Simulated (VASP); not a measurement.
OSZICAR of a VASP run on MgF₂ (rutile):

### OSZICAR
```
       N       E                     dE             d eps       ncg     rms          rms(c)
DAV:   1     0.216743040304E+03    0.21674E+03   -0.18165E+04  1224   0.149E+03
DAV:   2    -0.164698087922E+02   -0.23321E+03   -0.22802E+03  1572   0.346E+02
DAV:   3    -0.265582601656E+02   -0.10088E+02   -0.10063E+02  1404   0.750E+01
DAV:   4    -0.266258030313E+02   -0.67543E-01   -0.67528E-01  1384   0.710E+00
DAV:   5    -0.266262373470E+02   -0.43432E-03   -0.43431E-03  1380   0.578E-01    0.119E+01
DAV:   6    -0.228214484544E+02    0.38048E+01   -0.16629E+01  1380   0.308E+01    0.304E+00
DAV:   7    -0.227735927002E+02    0.47856E-01   -0.18926E-01  1260   0.340E+00    0.185E+00
DAV:   8    -0.227276784795E+02    0.45914E-01   -0.64875E-02  1332   0.281E+00    0.148E-01
DAV:   9    -0.227277659251E+02   -0.87446E-04   -0.28511E-03  1388   0.386E-01    0.723E-02
DAV:  10    -0.227277681672E+02   -0.22421E-05   -0.55215E-04  1308   0.181E-01    0.161E-02
DAV:  11    -0.227277614070E+02    0.67602E-05   -0.47183E-05  1360   0.491E-02    0.413E-03
DAV:  12    -0.227277608528E+02    0.55424E-06   -0.21041E-06  1328   0.110E-02    0.150E-03
DAV:  13    -0.227277608174E+02    0.35346E-07   -0.18359E-07   896   0.395E-03
   1 F= -.22727761E+02 E0= -.22727761E+02  d E =0.000000E+00
```

Q: Which electronic solver shows in the log?

A: It is blocked Davidson (ALGO = Normal, or the opening steps of other solvers). The INCAR had ALGO = Normal.

Q: Can the final energy be trusted as converged?

A: The calculation finished and met its thresholds. It stopped with EDIFF = 1E-7, NELM = 100 (vdW-DF2, plane waves, VASP's PBE PAW potentials (set 64)).

The compound is MgF2 in the rutile structure. It was relaxed first.
